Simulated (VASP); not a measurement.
Level of theory: r2SCAN meta-GGA, VASP's PBE PAW potentials (set 64) (plane waves; VASP 6.6.1).

Gaps are without spin-orbit coupling.

Problem. Order these relaxed crystals by band gap, smallest first: SiOs, P2_13 (198); AlGa3N4, Pm (6); AlN, F-43m (216); Si2Mo, P6_222 (180).

Solution. Si2Mo, P6_222 (180) (0.15 eV), SiOs, P2_13 (198) (0.62 eV), AlGa3N4, Pm (6) (2.85 eV), AlN, F-43m (216) (3.94 eV)
